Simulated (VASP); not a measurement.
# MnSe with r2SCAN: from relaxation to properties, part 3 of 7

Aim: relax MnSe, then compute properties on the relaxed cell. The start is a cell from a database of measured crystal structures.

VASP 6.6.1, plane waves and PAW; the level of theory is named at each step.

Still holding for the runs below: The magnetic order is the lowest of the few collinear ones that converged above; longer or canted patterns were not tried. The cell is doubled for it, so bands and modes from the zone boundary of the chemical cell fold onto Γ and the labels are those of the larger cell.

So far, gap on the k-mesh (eV): step 3 (magnetic order: antiferromagnetic, q = (0, 0, 1/2)) 1.60; step 4 (magnetic order: antiferromagnetic, q = (1/2, 1/2, 0)) 0.582; step 6 (full relaxation (r2SCAN)) 1.55.

The database entry behind the starting cell differs from later determinations by our own check (about 0.4 % short), so it need not match the best structure at ambient conditions.

## 7. Second relaxation

Level of this step: r2SCAN, spin-polarised from an antiferromagnetic start; plane waves and PAW (Mn_pv, Se) (VASP).

A relaxation keeps the plane waves of the cell it began with, so it is repeated from the new cell, on a basis made for it.

INCAR

```
SYSTEM = MnSe
PREC = Accurate
ENCUT = 400
EDIFF = 1E-06
NELM = 100
ISMEAR = 0
SIGMA = 0.05
LREAL = .FALSE.
ALGO = Normal
METAGGA = R2SCAN
LASPH = .TRUE.
NBANDS = 27
ISPIN = 2
MAGMOM = 4.37 -4.37 0 0
LMAXMIX = 4
LORBIT = 11
LWAVE = .FALSE.
LCHARG = .FALSE.
KPAR = 4
IBRION = 2
NSW = 60
ISIF = 3
EDIFFG = -0.01
```

POSCAR

```
MnSe
1.0
    0.0000000000      2.7060442663      2.7060442663
    2.7060442663      0.0000000000      2.7060442663
    5.4094215321      5.4094215321      0.0026670005
Mn Se
2 2
Direct
    0.0000000000      0.0000000000      0.0000000000
    0.0000000000      0.0000000000      0.5000000000
    0.5000000000      0.5000000000      0.2500000000
    0.5000000000      0.5000000000      0.7500000000
```

KPOINTS

```
Automatic mesh
0
Gamma
7 7 7
0 0 0
```

Potentials, in the order of the species: Mn_pv and Se (PBE family, release 64).

Command:

```bash
$ mpirun -np 4 vasp_std
```

The program printed:

```text
[... set-up lines as in an earlier step ...]
 entering main loop
       N       E                     dE             d eps       ncg     rms          rms(c)
DAV:   1     0.290224121524E+03    0.29022E+03   -0.18916E+04  5376   0.125E+03
DAV:   2    -0.450769451658E+02   -0.33530E+03   -0.32491E+03  4851   0.376E+02
DAV:   3    -0.691229356309E+02   -0.24046E+02   -0.23543E+02  5609   0.104E+02
DAV:   4    -0.697352944278E+02   -0.61236E+00   -0.61060E+00  5405   0.162E+01
DAV:   5    -0.697433771364E+02   -0.80827E-02   -0.80817E-02  5595   0.223E+00    0.130E+01
DAV:   6    -0.616021816438E+02    0.81412E+01   -0.23025E+01  5450   0.492E+01    0.160E+01
DAV:   7    -0.619215104048E+02   -0.31933E+00   -0.18735E+00  4954   0.113E+01    0.925E+00
DAV:   8    -0.618804700921E+02    0.41040E-01   -0.26644E-01  5772   0.625E+00    0.531E+00
DAV:   9    -0.618876144703E+02   -0.71444E-02   -0.12737E-01  5037   0.339E+00    0.792E-01
DAV:  10    -0.618878448144E+02   -0.23034E-03   -0.24330E-02  5150   0.169E+00    0.222E-01
DAV:  11    -0.618884521729E+02   -0.60736E-03   -0.22053E-03  5705   0.339E-01    0.115E-01
DAV:  12    -0.618887510550E+02   -0.29888E-03   -0.44714E-04  5140   0.194E-01    0.481E-02
DAV:  13    -0.618889211764E+02   -0.17012E-03   -0.12310E-04  5309   0.631E-02    0.319E-02
DAV:  14    -0.618889145875E+02    0.65889E-05   -0.40454E-06  5127   0.141E-02    0.204E-02
DAV:  15    -0.618889076638E+02    0.69237E-05   -0.98873E-06  5073   0.178E-02    0.786E-03
DAV:  16    -0.618889094210E+02   -0.17572E-05   -0.85414E-07  3482   0.953E-03    0.253E-03
DAV:  17    -0.618889081591E+02    0.12619E-05   -0.12822E-07  2682   0.262E-03    0.983E-04
DAV:  18    -0.618889070389E+02    0.11202E-05   -0.15680E-08  2664   0.913E-04    0.337E-04
DAV:  19    -0.618889068850E+02    0.15390E-06   -0.31066E-09  2658   0.442E-04
   1 F= -.61888907E+02 E0= -.61888907E+02  d E =-.618889E+02  mag=     0.0000
 curvature:   0.00 expect dE= 0.000E+00 dE for cont linesearch  0.000E+00
 trial: gam= 0.00000 g(F)=  0.157E-58 g(S)=  0.558E-04 ort = 0.000E+00 (trialstep = 0.100E+01)
 search vector abs. value=  0.558E-04
 reached required accuracy - stopping structural energy minimisation
```

Run time: 82 s. Hardware: 4 MPI ranks of Intel Xeon 6975P-C (Granite Rapids), shared host; peak memory 1.1 GiB.

OUTCAR, selected parts (step 7):

```text
   ENCUT  =  400.0 eV  29.40 Ry    5.42 a.u.   6.24  6.24 12.48*2*pi/ulx,y,z

   NELECT =      38.0000    total number of electrons

 E-fermi :   5.4560

 spin component 1
 k-point     1 :       0.0000    0.0000    0.0000
  band No.  band energies     occupation
    ...
     15       4.0705      1.00000
     16       4.0705      1.00000
     17       4.2711      1.00000
     18       4.2711      1.00000
     19       4.2842      1.00000
     20       7.3088      0.00000
     21       7.3095      0.00000
     22       7.3656      0.00000
     23       8.0759      0.00000
     24       8.6080      0.00000
    ...

 k-point     2 :       0.1429    0.0000    0.0000
  band No.  band energies     occupation
    ...
     15       2.9688      1.00000
     16       3.2735      1.00000
     17       3.4848      1.00000
     18       4.6923      1.00000
     19       4.7236      1.00000
     20       7.2037      0.00000
     21       7.4373      0.00000
     22       7.5199      0.00000
     23       8.1059      0.00000
     24       8.1124      0.00000
    ...

  Total       -0.0074424     -0.0074424     -0.0074424     -0.0272609      0.0272609      0.0272609
  in kB       -0.1505503     -0.1505503     -0.1505503     -0.5514506      0.5514506      0.5514506
  external PRESSURE =      -0.1505503 kB  Pullay stress =       0.0000000 kB

 POSITION                                       TOTAL-FORCE (eV/Angst)
 -----------------------------------------------------------------------------------
      0.00000      0.00000      0.00000         0.000000      0.000000     -0.000000
      2.70471      2.70471      0.00133        -0.000000     -0.000000      0.000000
      2.70538      2.70538      2.70671         0.000000      0.000000      0.000000
      5.41009      5.41009      2.70804        -0.000000     -0.000000      0.000000
 -----------------------------------------------------------------------------------
    total drift:                                0.000000      0.000000      0.000000

  FREE ENERGIE OF THE ION-ELECTRON SYSTEM (eV)
  ---------------------------------------------------
  free  energy   TOTEN  =       -61.8889068850 eV

  energy  without entropy=      -61.8889068850  energy(sigma->0) =      -61.88890689

[... 6 parts as in an earlier step ...]

[... 12 further parts left out ...]
```

Little changed from the start: no atom moved by 0.005 Å and no cell edge by 0.1 %.

This step gave:

| Property | Result |
| --- | --- |
| free energy (TOTEN) | -61.8889 eV |
| pressure | -0.01506 GPa |
| SCF cycles over all ionic steps | 19 |

It ends with forces that vanish by symmetry and a pressure of -0.02 GPa. The volume moved by under 0.01 %: the run met its threshold at the first step.

## 8. Density, ELF and potential (r2SCAN)

The relaxed cell gets a fresh self-consistent run, on a basis set for its own volume, to fix the density and to check the remaining stress.

INCAR: that of step 7 with these lines changed.

```diff
@@ -17,7 +17,5 @@
 LWAVE = .FALSE.
-LCHARG = .FALSE.
-KPAR = 4
-IBRION = 2
-NSW = 60
-ISIF = 3
-EDIFFG = -0.01
+LCHARG = .TRUE.
+ISIF = 2
+LELF = .TRUE.
+LVHAR = .TRUE.
```

POSCAR is that of step 7.

KPOINTS is that of step 7.

Command:

```bash
$ mpirun -np 4 vasp_std
```

The program printed:

```text
[banner, memory and clock lines left out]
running    4 mpi-ranks, on    1 nodes
 distrk:  each k-point on    4 cores,    1 groups
 distr:  one band on    1 cores,    4 groups

 POSCAR found type information on POSCAR MnSe
 POSCAR found :  2 types and       4 ions
 [... a notice as in an earlier step ...]

 LDA part: xc-table for (None), standard interpolation
|                                                                             |
|           W    W    AA    RRRRR   N    N  II  N    N   GGGG   !!!           |
|           W    W   A  A   R    R  NN   N  II  NN   N  G    G  !!!           |
|           W    W  A    A  R    R  N N  N  II  N N  N  G       !!!           |
|           W WW W  AAAAAA  RRRRR   N  N N  II  N  N N  G  GGG   !            |
|           WW  WW  A    A  R   R   N   NN  II  N   NN  G    G                |
|           W    W  A    A  R    R  N    N  II  N    N   GGGG   !!!           |
|                                                                             |
|     The number of bands has been changed from the values supplied in        |
|     The orbitals not found in the WAVECAR file will be initialized with     |
|     random numbers, which is usually adequate. For correlated               |
|     calculations, however, you should redo the groundstate calculation.     |
|     I found NBANDS = 27. Now, NBANDS = 28.                                  |
|                                                                             |

 POSCAR, INCAR and KPOINTS ok, starting setup
 FFT: planning ... GRIDC
 FFT: planning ... GRID_SOFT
 FFT: planning ... GRID
 WAVECAR not read
 entering main loop
       N       E                     dE             d eps       ncg     rms          rms(c)
DAV:   1     0.290737023975E+03    0.29074E+03   -0.18797E+04  5552   0.121E+03
DAV:   2    -0.456195069663E+02   -0.33636E+03   -0.32375E+03  5020   0.365E+02
DAV:   3    -0.691930028464E+02   -0.23573E+02   -0.23141E+02  5744   0.102E+02
DAV:   4    -0.697360032655E+02   -0.54300E+00   -0.54160E+00  5636   0.154E+01
DAV:   5    -0.697433736421E+02   -0.73704E-02   -0.73696E-02  5672   0.210E+00    0.130E+01
DAV:   6    -0.616043535722E+02    0.81390E+01   -0.21537E+01  5464   0.474E+01    0.161E+01
DAV:   7    -0.619206487157E+02   -0.31630E+00   -0.18302E+00  5192   0.108E+01    0.925E+00
DAV:   8    -0.618810289993E+02    0.39620E-01   -0.25422E-01  6040   0.598E+00    0.532E+00
DAV:   9    -0.618876756912E+02   -0.66467E-02   -0.12514E-01  5308   0.326E+00    0.769E-01
DAV:  10    -0.618878370212E+02   -0.16133E-03   -0.23208E-02  5460   0.161E+00    0.220E-01
DAV:  11    -0.618884409794E+02   -0.60396E-03   -0.18952E-03  5820   0.309E-01    0.115E-01
DAV:  12    -0.618887805947E+02   -0.33962E-03   -0.41859E-04  5392   0.181E-01    0.463E-02
DAV:  13    -0.618889109817E+02   -0.13039E-03   -0.10650E-04  5488   0.578E-02    0.319E-02
DAV:  14    -0.618889128597E+02   -0.18780E-05   -0.40287E-06  5380   0.136E-02    0.204E-02
DAV:  15    -0.618889092379E+02    0.36218E-05   -0.88679E-06  5396   0.171E-02    0.772E-03
DAV:  16    -0.618889089606E+02    0.27729E-06   -0.76373E-07  3652   0.851E-03
   1 F= -.61888909E+02 E0= -.61888909E+02  d E =-.113369E-18  mag=     0.0000
```

It took 73 s on 4 MPI ranks; peak memory 0.67 GiB.

Parts of OUTCAR (step 8):

```text
   k-points           NKPTS =     44   k-points in BZ     NKDIM =     44   number of bands    NBANDS=     28

   NELECT =      38.0000    total number of electrons

 E-fermi :   5.4837

 spin component 1
 k-point     1 :       0.0000    0.0000    0.0000
  band No.  band energies     occupation
    ...
     15       4.0706      1.00000
     16       4.0706      1.00000
     17       4.2712      1.00000
     18       4.2712      1.00000
     19       4.2843      1.00000
     20       7.3089      0.00000
     21       7.3096      0.00000
     22       7.3657      0.00000
     23       8.0760      0.00000
     24       8.6082      0.00000
    ...

 k-point     2 :       0.1429    0.0000    0.0000
  band No.  band energies     occupation
    ...
     15       2.9689      1.00000
     16       3.2736      1.00000
     17       3.4849      1.00000
     18       4.6925      1.00000
     19       4.7237      1.00000
     20       7.2039      0.00000
     21       7.4374      0.00000
     22       7.5201      0.00000
     23       8.1060      0.00000
     24       8.1125      0.00000
    ...

  Total       -0.0147467     -0.0147467     -0.0147467     -0.0272526      0.0272526      0.0272526
  in kB       -0.2983060     -0.2983060     -0.2983060     -0.5512841      0.5512841      0.5512841
  external PRESSURE =      -0.2983060 kB  Pullay stress =       0.0000000 kB

 POSITION                                       TOTAL-FORCE (eV/Angst)
 -----------------------------------------------------------------------------------
      0.00000      0.00000      0.00000         0.000000     -0.000000     -0.000000
      2.70471      2.70471      0.00133        -0.000000      0.000000      0.000000
      2.70538      2.70538      2.70671        -0.000000     -0.000000      0.000000
      5.41009      5.41009      2.70804        -0.000000      0.000000     -0.000000
 -----------------------------------------------------------------------------------
    total drift:                                0.000000      0.000000      0.000000

  FREE ENERGIE OF THE ION-ELECTRON SYSTEM (eV)
  ---------------------------------------------------
  free  energy   TOTEN  =       -61.8889089606 eV

  energy  without entropy=      -61.8889089606  energy(sigma->0) =      -61.88890896

[... 9 parts as in an earlier step ...]

[... 8 further parts left out ...]
```

With spin, VASP writes an ELF for each channel.

This step gave:

```yaml
scf_cycles: 16
bands: 28
fermi_energy: 5.484 eV
pressure: -0.02983 GPa
```

Valence electrons inside each PAW sphere by angular momentum. Sphere charges, by row:

```tsv
atom	s (e)	p (e)	d (e)	tot (e)
Mn1	0.22	6.151	4.929	11.3
Mn2	0.22	6.151	4.929	11.3
Se3	1.437	2.505	0.029	3.971
Se4	1.437	2.505	0.029	3.971
```

Spin density in the ac plane at fractional y = 0.000, with atoms of Mn within 0.2 Å of it.

Ten even steps from '0' (-6.5 e/Å³) to '9' (6.5 e/Å³), each cell a mean:
```
98655555555557
66655555555555
55555555555555
55555555555555
55555555555555
55555555555555
55555555444444
44555555444444
44455555444444
44444555444443
23444555444421
01344455444420
01344445544442
33344445554444
44444445555444
44444445555544
44444445555555
55545555555555
55555555555555
55555555555555
55555555555555
55555555555556
76555555555578
98655555555579
```
Columns run along a (3.8 Å), rows up along c (7.7 Å). Atoms in or near the plane, at fractional coordinates: Mn at (0.00, 0.00), Mn at (0.00, 0.50).

Electrostatic potential energy in the ac plane at fractional y = 0.000, with atoms of Mn within 0.2 Å of it. With pseudopotentials it is smooth inside the atoms' cores, unlike the true potential.

Ten even steps from '_' (-50 eV) to '@' (3 eV), each cell a mean:
```
____..==##@@@@@@@@@@@@##--..
....::==##@@@@@@@@@@@@%%**==
++====**%%@@@@@@@@@@@@@@@@%%
@@%%%%%%@@@@@@@@@@@@@@@@@@@@
@@@@@@@@@@@@@@@@@@@@@@@@@@@@
@@@@@@@@@@@@@@@@@@@@@@@@@@@@
@@@@@@@@@@@@@@@@@@@@@@@@@@@@
@@@@@@@@@@@@@@@@@@@@@@@@@@@@
%%%%@@@@@@@@@@@@@@@@%%******
==**%%@@@@@@@@@@@@%%##==::::
__::++%%@@@@@@@@@@@@**--..__
____::**%%@@@@@@@@@@##==..__
____..==%%@@@@@@@@@@@@**--__
....::==##@@@@@@@@@@@@%%**==
**====**%%@@@@@@@@@@@@@@@@%%
%%%%%%%%@@@@@@@@@@@@@@@@@@@@
@@@@@@@@@@@@@@@@@@@@@@@@@@@@
@@@@@@@@@@@@@@@@@@@@@@@@@@@@
@@@@@@@@@@@@@@@@@@@@@@@@@@@@
@@@@@@@@@@@@@@@@@@@@@@%%%%@@
%%@@@@@@@@@@@@@@@@@@%%******
==**%%@@@@@@@@@@@@%%**==::::
__::++%%@@@@@@@@@@@@**--..__
____::**%%@@@@@@@@@@##==..__
```
Columns run along a (3.8 Å; values clipped at the 3rd and 97th percentile), rows up along c (7.7 Å). Atoms in or near the plane, at fractional coordinates: Mn at (0.00, 0.00), Mn at (0.00, 0.50).

ELF of up spins in the ac plane at fractional y = 0.000, with atoms of Mn within 0.2 Å of it. It is the smooth field of the valence electrons, not physical close to the nuclei.

Values, 24 rows by 14 columns, each cell a mean:
```
0.05 0.07 0.25 0.23 0.11 0.09 0.11 0.12 0.12 0.11 0.09 0.14 0.25 0.19
0.24 0.23 0.27 0.23 0.12 0.09 0.14 0.19 0.20 0.18 0.13 0.10 0.15 0.23
0.17 0.21 0.21 0.16 0.10 0.09 0.15 0.24 0.29 0.29 0.24 0.15 0.09 0.10
0.08 0.09 0.10 0.09 0.08 0.09 0.13 0.22 0.31 0.35 0.32 0.24 0.14 0.10
0.09 0.10 0.11 0.11 0.11 0.10 0.11 0.16 0.24 0.32 0.33 0.27 0.17 0.11
0.10 0.12 0.17 0.21 0.20 0.15 0.11 0.11 0.14 0.21 0.24 0.23 0.17 0.12
0.10 0.13 0.20 0.28 0.30 0.26 0.18 0.12 0.10 0.12 0.14 0.14 0.13 0.11
0.09 0.12 0.19 0.29 0.34 0.34 0.27 0.16 0.11 0.09 0.08 0.09 0.09 0.08
0.10 0.09 0.13 0.21 0.29 0.33 0.30 0.21 0.13 0.08 0.10 0.14 0.17 0.15
0.23 0.16 0.10 0.13 0.19 0.24 0.24 0.19 0.13 0.09 0.13 0.23 0.27 0.26
0.17 0.25 0.18 0.09 0.11 0.14 0.15 0.14 0.12 0.09 0.14 0.26 0.21 0.11
0.01 0.11 0.26 0.16 0.09 0.10 0.10 0.10 0.10 0.09 0.11 0.22 0.22 0.04
0.04 0.07 0.25 0.22 0.10 0.09 0.11 0.12 0.12 0.11 0.09 0.14 0.25 0.17
0.25 0.24 0.28 0.23 0.12 0.09 0.14 0.19 0.20 0.18 0.14 0.10 0.14 0.24
0.17 0.21 0.21 0.16 0.10 0.09 0.15 0.24 0.29 0.29 0.24 0.16 0.10 0.11
0.08 0.09 0.10 0.09 0.08 0.09 0.13 0.23 0.31 0.35 0.32 0.23 0.14 0.09
0.10 0.10 0.11 0.12 0.11 0.10 0.10 0.15 0.24 0.31 0.33 0.27 0.17 0.12
0.10 0.12 0.17 0.20 0.20 0.15 0.11 0.11 0.15 0.21 0.25 0.23 0.17 0.12
0.10 0.13 0.21 0.28 0.30 0.26 0.18 0.11 0.10 0.12 0.14 0.15 0.13 0.11
0.09 0.11 0.19 0.28 0.34 0.34 0.27 0.17 0.11 0.09 0.08 0.09 0.09 0.08
0.10 0.09 0.13 0.22 0.30 0.33 0.30 0.20 0.13 0.08 0.09 0.13 0.16 0.14
0.24 0.16 0.10 0.12 0.19 0.23 0.24 0.19 0.13 0.09 0.14 0.24 0.28 0.27
0.16 0.25 0.18 0.10 0.11 0.14 0.15 0.14 0.11 0.09 0.14 0.26 0.21 0.11
0.02 0.12 0.26 0.16 0.08 0.10 0.10 0.10 0.10 0.09 0.11 0.23 0.21 0.04
```
Columns run along a (3.8 Å), rows up along c (7.7 Å). Atoms in or near the plane, at fractional coordinates: Mn at (0.00, 0.00), Mn at (0.00, 0.50).

In this run the pressure is -0.03 GPa, small enough to go on.

[end of part 3 of 7]

[Lines on the potential files, build, host, timing and source positions are cut from VASP's logs without a mark.]

[Logs are printed without paths, hosts, clocks, repeated set-up lines and the standing remarks that a program may print on its own settings, such as how far it seeks lower states.]

[Hosts, paths, dates, database ids (printed as entryN), source tags and the programs' standing remarks are cut or masked in the printed files.]

[A measured line is paired with the nearest computed mode of its activity, which favours agreement.]

[In band tables of VASP the shares of atoms and orbitals are scaled to a sum of 1 inside the atoms' spheres.]
